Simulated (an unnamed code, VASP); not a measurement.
# Zn11P18O56 (glassy 45P2O5-55ZnO (mol %)) in two plane-wave programs, part 3 of 3

Aim: how closely do two programs agree when they are given the same cell, functional and k mesh? The structure shown is the start of the unnamed-code relaxation below; VASP solves that cell, so the two are compared at the walk's first step.

VASP 6.6.1 and the unnamed code.

So far. Step 6 (VASP: single point, PBEsol, start cell, pair 2): The run ends at a pressure of 0.15 GPa, with forces up to 0.97 eV/Å.

## Step 9: VASP: single point, PBEsol, start cell, pair 3

Level of this step: PBEsol; plane waves and PAW (P, Zn, O) (VASP).

The same cell, functional and mesh now go to VASP, with its own data sets.

Input file INCAR:

```
SYSTEM = Zn11P18O56
PREC = Accurate
ENCUT = 520
EDIFF = 1E-06
NELM = 120
ISMEAR = 0
SIGMA = 0.01
LREAL = Auto
ALGO = Normal
GGA = PS
NBANDS = 344
LORBIT = 11
LWAVE = .FALSE.
LCHARG = .FALSE.
ISIF = 2
LASPH = .TRUE.
GGA_COMPAT = .FALSE.
EFERMI = MIDGAP
NCORE = 2
```

Input file POSCAR:

```
Zn11P18O56
1.0
   10.0056000000     -0.0588600000      0.0545700000
   -0.0588600000     10.0921200000     -0.1576100000
    0.0545700000     -0.1576100000      9.3695400000
P Zn O
18 11 56
Direct
    0.7229521890      0.0378768595      0.8806855268
    0.7214758333      0.8574581690      0.3458198637
    0.2043649891      0.1035131991      0.9437136207
    0.6595880596      0.2607853617      0.2414428734
    0.4046692626      0.1433573632      0.3404662078
    0.1547693275      0.4240683343      0.8136463101
    0.2121724113      0.7110830052      0.8327298399
    0.7368689746      0.6049506476      0.9362503743
    0.8872866773      0.9494556117      0.1071903706
    0.3354126377      0.8782296486      0.2306745376
    0.8308063307      0.9547382012      0.6080276285
    0.0362175027      0.1917609030      0.1779219734
    0.3578799882      0.0792517222      0.6113385879
    0.9689069144      0.4528478698      0.4940370715
    0.4290896284      0.6754944333      0.4207516331
    0.5167687749      0.3180035340      0.6713585155
    0.3266972501      0.4442806574      0.0558613556
    0.0930793793      0.7573275162      0.1184031498
    0.0510193940      0.4744925756      0.2317937323
    0.3965342566      0.9408189119      0.8890130779
    0.5157821696      0.6695979047      0.0990004945
    0.0704567180      0.1859948987      0.6429525711
    0.8593692002      0.3240092352      0.9577920921
    0.7874281986      0.2286581835      0.5088370250
    0.2801146481      0.4184240287      0.4986863768
    0.4927549435      0.6196714076      0.7213669799
    0.5114797734      0.2353227001      0.9783594242
    0.9403842440      0.6975620322      0.7247555359
    0.7174039578      0.5579291380      0.2928837998
    0.8070068101      0.1536007012      0.8695913188
    0.9741575007      0.3154806712      0.1289885239
    0.6276943223      0.3927021619      0.2978951484
    0.9950248723      0.8558044683      0.0559242860
    0.1657989617      0.1691315274      0.0941358029
    0.9124813395      0.8400397298      0.6051209083
    0.7621759997      0.7257662512      0.3791537338
    0.3102936938      0.5945851111      0.4438830329
    0.8940985684      0.0859545701      0.6004517128
    0.2078109728      0.5663476204      0.7817803012
    0.4110286619      0.3397574492      0.1064640673
    0.6077935300      0.8926821313      0.2676255545
    0.7021342398      0.6343706189      0.0946436738
    0.3945252250      0.2201395063      0.6614590413
    0.1773895222      0.3551657178      0.6746646604
    0.2165180187      0.0775083614      0.5785130011
    0.3316132674      0.0287244155      0.2510722105
    0.8559203586      0.6859852394      0.8975692040
    0.4508878245      0.4453687689      0.6324205482
    0.4433180404      0.0658906510      0.4694033176
    0.5621031404      0.3223589334      0.8172047959
    0.7807398837      0.9396922424      0.9976049965
    0.2213000112      0.4846794662      0.1555587563
    0.5283597844      0.1644663662      0.2551554239
    0.7304952015      0.9485029627      0.4835275188
    0.1102694916      0.7819847747      0.7626021357
    0.7574884283      0.4628127816      0.9128631479
    0.3670839748      0.8170884940      0.3683051190
    0.0217072369      0.4235544357      0.8729427326
    0.0211920248      0.6613079004      0.1976481545
    0.0489646917      0.1668935725      0.3243950175
    0.9411863390      0.0851990559      0.0986033129
    0.5818862330      0.0416400375      0.9186373455
    0.9367554112      0.3228361172      0.5644528395
    0.6809229089      0.2500246940      0.0856550512
    0.1052390596      0.1502596283      0.8441331724
    0.7607937518      0.1878007981      0.3180500610
    0.4091482026      0.8359840259      0.1032208865
    0.6151118997      0.2708236851      0.5658247752
    0.3527376801      0.7516684781      0.8208003353
    0.1041050818      0.4385687733      0.4229494522
    0.4010714390      0.5583491437      0.9987912897
    0.2589802802      0.3791208775      0.9173898278
    0.2084531557      0.9587890803      0.9608838276
    0.5141527401      0.6322117002      0.2987964800
    0.3472764945      0.1393447687      0.9234403451
    0.6169664887      0.6543479108      0.8593553059
    0.8807103717      0.4736999390      0.3673498894
    0.1838038165      0.8446150592      0.2134245230
    0.7358221848      0.9520567126      0.7420855071
    0.8507571439      0.9154539806      0.2537647403
    0.1733061303      0.7017698700      0.9964148329
    0.9643625325      0.5595174641      0.6011992354
    0.3243713412      0.2561854373      0.3747330651
    0.5042715736      0.7121358567      0.5493249010
    0.4143085550      0.9767228365      0.6942317839
```

Input file KPOINTS:

```
Automatic mesh
0
Gamma
1 1 1
0 0 0
```

The projector-augmented-wave data sets are P, Zn and O (PBE family, release 64).

The run is started by

```bash
$ mpirun -np 8 vasp_gam
```

Numbers of over 12 decimals in the logs are rounded to 6 here.

The program printed:

```text
[... set-up lines as in an earlier step ...]
 entering main loop
       N       E                     dE             d eps       ncg     rms          rms(c)
DAV:   1     0.107735709270E+05    0.10774E+05   -0.27274E+05   688   0.205E+03
DAV:   2     0.128656674648E+04   -0.94870E+04   -0.91217E+04   760   0.605E+02
DAV:   3    -0.515394039789E+03   -0.18020E+04   -0.17293E+04   752   0.265E+02
DAV:   4    -0.648929734682E+03   -0.13354E+03   -0.13222E+03   816   0.818E+01
[...]
DAV:  18    -0.571981476380E+03    0.22369E-05   -0.31333E-05  1016   0.399E-02    0.181E-02
DAV:  19    -0.571981475887E+03    0.49226E-06   -0.16447E-05   992   0.203E-02    0.806E-03
DAV:  20    -0.571981475708E+03    0.17920E-06   -0.56022E-06   712   0.152E-02
   1 F= -.57198148E+03 E0= -.57198148E+03  d E =0.000000E+00
```

Parts of OUTCAR (step 9):

```text
  Total      135.6743964    133.0209242    131.5617858     -5.1890522     -3.2911537      1.5457844
  in kB      229.8301569    225.3352194    222.8634634     -8.7901676     -5.5751592      2.6185329
  external PRESSURE =     226.0096132 kB  Pullay stress =       0.0000000 kB

 POSITION                                       TOTAL-FORCE (eV/Angst)
 -----------------------------------------------------------------------------------
      7.27940      0.20090      8.28510         0.111496     -1.111814      0.204577
      7.18720      8.55660      3.14440         1.143100      0.735058      0.495828
      2.09020      0.88390      8.83700        -0.195230      0.537449      0.550310
      6.59740      2.55500      2.25710        -0.746777     -0.569853     -0.056855
      4.05910      1.36930      3.18950        -0.086196     -0.809366     -0.801384
      1.56800      4.14240      7.56510         0.481381      0.305478     -0.350314
      2.12650      7.03260      7.70180         0.346616     -0.258294      0.703326
[...]
0.49520      4.74910      2.09980        -0.549187      0.079952     -0.327561
      3.96070      9.33140      8.20300         0.842329     -0.594979      0.514651
      5.12670      6.71170      0.85020         0.021352      0.591793     -0.159742
      0.72910      1.77160      5.99870        -0.529077     -0.069041     -0.358453
      8.63170      3.06840      8.96990         0.294531     -0.464835     -0.008472
      7.89300      2.18110      4.77450        -0.042717     -0.255110      0.312548
[...]
-----------------------------------------------------------------------------------
    total drift:                               -0.002420     -0.015293      0.007560

  FREE ENERGIE OF THE ION-ELECTRON SYSTEM (eV)
  ---------------------------------------------------
  free  energy   TOTEN  =      -571.9814757082 eV

  energy  without entropy=     -571.9814757082  energy(sigma->0) =     -571.98147571

[... 3 further parts left out ...]
[key lines of the parts left out:]
E-fermi :   4.4525
```

The run ends at a pressure of 22.60 GPa, with forces up to 3.8 eV/Å.

## Step 10: Differences

Forces on 9 of the 85 atoms, those with the largest forces and the largest differences (eV/Å; atoms numbered as in POSCAR):

```tsv
atom	unnamed code x, y, z	VASP x, y, z
O35	1.912, -2.283, -0.504	1.781, -2.103, -0.520
O41	-3.022, 1.004, -2.030	-2.913, 0.967, -1.959
O52	-1.431, 0.846, 1.606	-1.282, 0.805, 1.475
O55	-1.838, 2.067, -1.496	-1.703, 2.007, -1.412
O58	-2.798, 0.151, 1.171	-2.663, 0.150, 1.129
O59	-1.901, -1.964, 1.810	-1.827, -1.833, 1.718
O60	0.375, -0.834, 3.810	0.359, -0.811, 3.658
O82	-0.004, 1.692, 1.572	0.003, 1.531, 1.439
O83	-1.837, 2.599, 0.604	-1.743, 2.478, 0.583
```

The forces differ by 67 meV/Å r.m.s., which is 6.2 % of the r.m.s. force of 1.087 eV/Å (both taken over all components).

## Step 11: What came out

* r.m.s. force difference (single point, PBEsol, start cell, pair 1): 11 % of the r.m.s. force
* r.m.s. force difference (single point, PBEsol, start cell, pair 2): 13 % of the r.m.s. force
* r.m.s. force difference (single point, PBEsol, start cell, pair 3): 6.2 % of the r.m.s. force

**Reading.** The r.m.s. force difference is 13 % of the r.m.s. force (single point, PBEsol, start cell, pair 2), beyond the 3 % picked in this series as the mark of a large difference. What causes the difference of the single point, PBEsol, start cell, pair 1 pair stays open here. What causes the difference of the single point, PBEsol, start cell, pair 2 pair stays open here. What causes the difference of the single point, PBEsol, start cell, pair 3 pair stays open here. 3 further pairs of this series are not shown here. Such differences can come from data sets, numerical settings and the points named under the comparisons, not from the functional's error against experiment.

[Lines on the potential files, build, host, timing and source positions are cut from VASP's logs without a mark.]

[Logs are printed without paths, hosts, clocks, repeated set-up lines and the standing remarks that a program may print on its own settings, such as how far it seeks lower states.]

[Hosts, paths, dates, database ids (printed as entryN), source tags and the programs' standing remarks are cut or masked in the printed files.]

[VASP runs that did not converge can be left out without a line of their own.]
